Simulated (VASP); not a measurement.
A convergence study with VASP on Nb (bcc): one setting is varied, all else stays as given below, so the limit is that of these other settings. Each run relaxes cell and ions from the cell shown. The basis is that of the starting cell, so low cut-offs carry a Pulay error.

```
CELL_PARAMETERS angstrom
     -1.65000     1.65000     1.65000
      1.65000    -1.65000     1.65000
      1.65000     1.65000    -1.65000
ATOMIC_POSITIONS crystal
  Nb 0.00000 0.00000 0.00000
```

Level of theory: PBEsol GGA, VASP's PBE PAW potentials (set 64) (plane waves; VASP). The tightest run used: 700 eV cut-off, 13×13×13 Γ-centred mesh, first-order Methfessel-Paxton smearing of 0.10 eV, potentials Nb_sv.

| setting | relaxed volume (Å³/atom) | E (eV/atom) | plane waves |
|---|---|---|---|
| ENCUT = 200 | 14.992 | -11.4578 | 135 |
| ENCUT = 250 | 16.934 | -11.0061 | 177 |
| ENCUT = 300 | 17.354 | -10.9507 | 236 |
| ENCUT = 350 | 17.371 | -10.9545 | 274 |
| ENCUT = 400 | 17.379 | -10.9605 | 339 |

**Question.** These are the cheaper rows. Estimate the results at ENCUT = 700, and how far the last row shown lies from them.

**Answer.** 
```csv
quantity,tightest run,last row shown is off by
relaxed volume (Å³/atom),17.436,-0.057
E (eV/atom),-10.9627,0.0022
```

The compound is Nb in the bcc structure.
